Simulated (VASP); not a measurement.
Method: PBEsol GGA, VASP's PBE PAW potentials (set 64) (plane waves; VASP 6.6.1).

A VASP calculation is set up with these files.

INCAR:
```
SYSTEM = AgF
PREC = Accurate
ENCUT = 520
EDIFF = 1E-6
NELM = 100
ALGO = Normal
LREAL = .FALSE.
LASPH = .TRUE.
ISMEAR = 1
SIGMA = 0.1
GGA = PS
LMAXMIX = 4
LWAVE = .FALSE.
LCHARG = .FALSE.
IBRION = 2
ISIF = 3
NSW = 60
EDIFFG = -0.02
```

File POSCAR:
```
AgF
1.0
  3.3519192739   0.0000000000   0.0000000000
 -1.6759596370   2.9028472776   0.0000000000
  0.0000000000   0.0000000000   5.7469966348
Ag F
2 2
direct
  0.0000000000   1.0000000000   0.0000000000
  0.0000000000   1.0000000000   0.5000000000
  0.3333330000   0.6666670000   0.2500000000
  0.6666670000   0.3333330000   0.7500000000
```

### KPOINTS
```
Automatic mesh
0
Gamma
10 10 5
0 0 0
```

POTCAR, in this order: Ag F (PBE.64 set). Program: vasp_std.

The run wrote:

OSZICAR:
```
...
DAV:   2    -0.138912353005E+02    0.44751E-01   -0.46720E-02  1896   0.207E+00    0.837E-01
DAV:   3    -0.138754319019E+02    0.15803E-01   -0.13735E-02  1926   0.129E+00    0.261E-01
DAV:   4    -0.138745489935E+02    0.88291E-03   -0.23888E-03  2088   0.492E-01    0.107E-01
DAV:   5    -0.138745624260E+02   -0.13433E-04   -0.15226E-04  1908   0.100E-01    0.638E-02
DAV:   6    -0.138745725499E+02   -0.10124E-04   -0.42948E-05  2004   0.593E-02    0.141E-02
DAV:   7    -0.138745695872E+02    0.29627E-05   -0.11361E-05  1868   0.332E-02    0.239E-03
DAV:   8    -0.138745696271E+02   -0.39946E-07   -0.72124E-07   954   0.787E-03
   7 F= -.13874570E+02 E0= -.13875007E+02  d E =-.577295E-02
       N       E                     dE             d eps       ncg     rms          rms(c)
DAV:   1    -0.141341259887E+02   -0.25956E+00   -0.14311E+01  1872   0.315E+01    0.330E+00
DAV:   2    -0.139451386065E+02    0.18899E+00   -0.22562E-01  1920   0.433E+00    0.167E+00
DAV:   3    -0.138860702393E+02    0.59068E-01   -0.42419E-02  1944   0.220E+00    0.575E-01
DAV:   4    -0.138804979045E+02    0.55723E-02   -0.95787E-03  2082   0.977E-01    0.209E-01
DAV:   5    -0.138805684409E+02   -0.70536E-04   -0.60635E-04  1932   0.218E-01    0.123E-01
DAV:   6    -0.138806012456E+02   -0.32805E-04   -0.11620E-04  2016   0.931E-02    0.173E-02
DAV:   7    -0.138805967073E+02    0.45383E-05   -0.18411E-05  2054   0.449E-02    0.415E-03
DAV:   8    -0.138805968336E+02   -0.12631E-06   -0.14321E-06  1146   0.131E-02
   8 F= -.13880597E+02 E0= -.13881052E+02  d E =-.118002E-01
       N       E                     dE             d eps       ncg     rms          rms(c)
DAV:   1    -0.149725949037E+02   -0.10920E+01   -0.56657E+01  1854   0.628E+01    0.685E+00
DAV:   2    -0.141430348990E+02    0.82956E+00   -0.11294E+00  1926   0.919E+00    0.332E+00
DAV:   3    -0.139193356855E+02    0.22370E+00   -0.15909E-01  1956   0.423E+00    0.126E+00
DAV:   4    -0.138923064563E+02    0.27029E-01   -0.40535E-02  2064   0.207E+00    0.423E-01
DAV:   5    -0.138925227685E+02   -0.21631E-03   -0.30512E-03  1914   0.465E-01    0.251E-01
DAV:   6    -0.138926680524E+02   -0.14528E-03   -0.61603E-04  2040   0.234E-01    0.466E-02
DAV:   7    -0.138926280227E+02    0.40030E-04   -0.15280E-04  2256   0.137E-01    0.909E-03
DAV:   8    -0.138926294288E+02   -0.14061E-05   -0.12628E-05  1914   0.374E-02    0.432E-03
DAV:   9    -0.138926294692E+02   -0.40465E-07   -0.10023E-06  1086   0.842E-03
   9 F= -.13892629E+02 E0= -.13893035E+02  d E =-.238328E-01
       N       E                     dE             d eps       ncg     rms          rms(c)
DAV:   1    -0.188386484975E+02   -0.49460E+01   -0.22771E+02  1860   0.127E+02    0.151E+01
DAV:   2    -0.148163494999E+02    0.40223E+01   -0.67265E+00  1938   0.219E+01    0.665E+00
DAV:   3    -0.139654873677E+02    0.85086E+00   -0.76869E-01  1938   0.976E+00    0.291E+00
DAV:   4    -0.138323936367E+02    0.13309E+00   -0.19107E-01  1980   0.491E+00    0.101E+00
DAV:   5    -0.138295456927E+02    0.28479E-02   -0.23746E-02  1950   0.123E+00    0.576E-01
DAV:   6    -0.138302247248E+02   -0.67903E-03   -0.41904E-03  2118   0.820E-01    0.152E-01
DAV:   7    -0.138297993477E+02    0.42538E-03   -0.12863E-03  2186   0.485E-01    0.187E-02
DAV:   8    -0.138298181482E+02   -0.18800E-04   -0.18072E-04  1908   0.110E-01    0.175E-02
DAV:   9    -0.138298159602E+02    0.21879E-05   -0.12827E-05  2004   0.337E-02    0.508E-03
DAV:  10    -0.138298157800E+02    0.18018E-06   -0.78065E-07  1140   0.797E-03
  10 F= -.13829816E+02 E0= -.13830350E+02  d E =0.389809E-01
       N       E                     dE             d eps       ncg     rms          rms(c)
DAV:   1    -0.184187650094E+02   -0.45889E+01   -0.20770E+02  1848   0.124E+02    0.148E+01
DAV:   2    -0.147686617833E+02    0.36501E+01   -0.52886E+00  1932   0.220E+01    0.656E+00
DAV:   3    -0.140408867227E+02    0.72778E+00   -0.75214E-01  1938   0.878E+00    0.344E+00
DAV:   4    -0.138984346146E+02    0.14245E+00   -0.25452E-01  1992   0.476E+00    0.995E-01
DAV:   5    -0.138941917394E+02    0.42429E-02   -0.36865E-02  2132   0.198E+00    0.494E-01
DAV:   6    -0.138937102956E+02    0.48144E-03   -0.24788E-03  1956   0.659E-01    0.270E-01
DAV:   7    -0.138937626342E+02   -0.52339E-04   -0.13971E-03  2022   0.337E-01    0.290E-02
DAV:   8    -0.138937557930E+02    0.68413E-05   -0.74487E-05  2040   0.105E-01    0.818E-03
DAV:   9    -0.138937563677E+02   -0.57474E-06   -0.37393E-06  1864   0.219E-02
  11 F= -.13893756E+02 E0= -.13894147E+02  d E =-.249597E-01
       N       E                     dE             d eps       ncg     rms          rms(c)
DAV:   1    -0.140384093285E+02   -0.14465E+00   -0.69530E+00  1860   0.221E+01    0.251E+00
DAV:   2    -0.139250699172E+02    0.11334E+00   -0.16545E-01  1932   0.364E+00    0.116E+00
DAV:   3    -0.138988880002E+02    0.26182E-01   -0.21103E-02  1920   0.161E+00    0.496E-01
DAV:   4    -0.138951029753E+02    0.37850E-02   -0.59055E-03  2040   0.763E-01    0.148E-01
DAV:   5    -0.138951074922E+02   -0.45168E-05   -0.44821E-04  1932   0.170E-01    0.867E-02
DAV:   6    -0.138951308474E+02   -0.23355E-04   -0.10403E-04  2032   0.106E-01    0.223E-02
DAV:   7    -0.138951210289E+02    0.98185E-05   -0.34434E-05  2250   0.667E-02    0.275E-03
DAV:   8    -0.138951213715E+02   -0.34260E-06   -0.26749E-06  1626   0.166E-02
  12 F= -.13895121E+02 E0= -.13895478E+02  d E =-.263247E-01
       N       E                     dE             d eps       ncg     rms          rms(c)
DAV:   1    -0.139125566566E+02   -0.17436E-01   -0.84615E-01  1854   0.775E+00    0.878E-01
DAV:   2    -0.138986464706E+02    0.13910E-01   -0.19953E-02  1932   0.130E+00    0.405E-01
DAV:   3    -0.138954497299E+02    0.31967E-02   -0.28161E-03  1914   0.593E-01    0.180E-01
DAV:   4    -0.138949768861E+02    0.47284E-03   -0.75997E-04  2052   0.267E-01    0.521E-02
DAV:   5    -0.138949736699E+02    0.32162E-05   -0.56235E-05  1938   0.604E-02    0.301E-02
DAV:   6    -0.138949745668E+02   -0.89696E-06   -0.14119E-05  2010   0.387E-02    0.842E-03
DAV:   7    -0.138949733305E+02    0.12363E-05   -0.46181E-06  1466   0.239E-02    0.800E-04
DAV:   8    -0.138949733597E+02   -0.29242E-07   -0.42884E-07   948   0.609E-03
  13 F= -.13894973E+02 E0= -.13895341E+02  d E =-.261767E-01
       N       E                     dE             d eps       ncg     rms          rms(c)
DAV:   1    -0.139886003189E+02   -0.93627E-01   -0.22331E+00  1848   0.132E+01    0.217E+00
DAV:   2    -0.139021990773E+02    0.86401E-01   -0.27334E-01  1896   0.433E+00    0.608E-01
DAV:   3    -0.138972515256E+02    0.49476E-02   -0.77560E-03  1908   0.116E+00    0.405E-01
DAV:   4    -0.138960249716E+02    0.12266E-02   -0.17302E-03  1974   0.375E-01    0.162E-01
DAV:   5    -0.138959341079E+02    0.90864E-04   -0.28714E-04  1980   0.161E-01    0.391E-02
DAV:   6    -0.138959368119E+02   -0.27040E-05   -0.10043E-04  2410   0.135E-01    0.269E-02
DAV:   7    -0.138959314984E+02    0.53135E-05   -0.24886E-05  2216   0.684E-02    0.263E-03
DAV:   8    -0.138959318051E+02   -0.30665E-06   -0.32085E-06  1642   0.142E-02
  14 F= -.13895932E+02 E0= -.13896292E+02  d E =-.958445E-03
       N       E                     dE             d eps       ncg     rms          rms(c)
DAV:   1    -0.138984948777E+02   -0.25634E-02   -0.61977E-02  1848   0.221E+00    0.353E-01
DAV:   2    -0.138961771743E+02    0.23177E-02   -0.69380E-03  1908   0.694E-01    0.102E-01
DAV:   3    -0.138960104255E+02    0.16675E-03   -0.30431E-04  1896   0.235E-01    0.712E-02
DAV:   4    -0.138959753432E+02    0.35082E-04   -0.47306E-05  2004   0.599E-02    0.339E-02
DAV:   5    -0.138959674495E+02    0.78937E-05   -0.11044E-05  1968   0.330E-02    0.702E-03
DAV:   6    -0.138959671482E+02    0.30134E-06   -0.45101E-06  1598   0.291E-02
  15 F= -.13895967E+02 E0= -.13896328E+02  d E =-.993788E-03
```

OUTCAR:
```
------------------------ aborting loop because EDIFF is reached ----------------------------------------
  FORCE on cell =-STRESS in cart. coord.  units (eV):
  Direction    XX          YY          ZZ          XY          YZ          ZX
  --------------------------------------------------------------------------------------
  Total        0.0171273      0.0171273      0.0548084     -0.0000000      0.0000000      0.0000000
  in kB        0.4939972      0.4939972      1.5808207     -0.0000000      0.0000000      0.0000000
  external PRESSURE =       0.8562717 kB  Pullay stress =       0.0000000 kB
  volume of cell :       55.55
      direct lattice vectors                 reciprocal lattice vectors
     3.131738532  0.000000000  0.000000000     0.319311459  0.184354555  0.000000000
    -1.565869266  2.712165154  0.000000000    -0.000000000  0.368709110  0.000000000
     0.000000000 -0.000000000  6.539931136    -0.000000000 -0.000000000  0.152906809
 POSITION                                       TOTAL-FORCE (eV/Angst)
 -----------------------------------------------------------------------------------
      0.00000      0.00000      0.00000         0.000000      0.000000      0.000000
     -1.56587      2.71217      3.26997         0.000000      0.000000      0.000000
     -0.00000      1.80811      1.63498         0.000000     -0.000000     -0.000000
      1.56587      0.90405      4.90495        -0.000000      0.000000     -0.000000
 -----------------------------------------------------------------------------------
    total drift:                               -0.000000      0.000000      0.000000
  FREE ENERGIE OF THE ION-ELECTRON SYSTEM (eV)
  ---------------------------------------------------
  free  energy   TOTEN  =       -13.8959671482 eV

  energy  without entropy=      -13.8970503972  energy(sigma->0) =      -13.89632823

 reached required accuracy - stopping structural energy minimisation
```
(Selected blocks of OUTCAR.)

### CONTCAR
```
AgF
   1.00000000000000
     3.1317385317464574    0.0000000000039276    0.0000000000000000
    -1.5658692659165427    2.7121651544143455    0.0000000000000000
     0.0000000000000000   -0.0000000000000000    6.5399311362579731
  Ag              F
     2     2
Direct
     0.0000000000000000    0.0000000000000000    0.0000000000000000
     0.0000000000000000    1.0000000000000000    0.5000000000000000
     0.3333330000000032    0.6666669999999968    0.2500000000000000
     0.6666669999999968    0.3333330000000032    0.7500000000000000
```

The structure was generated: AgF was put into the NiAs type type (P6_3/mmc), which need not be its known phase. This run relaxes it. Symmetry was kept, so distortions that lower it aren't found. The start is the result of an earlier pass.
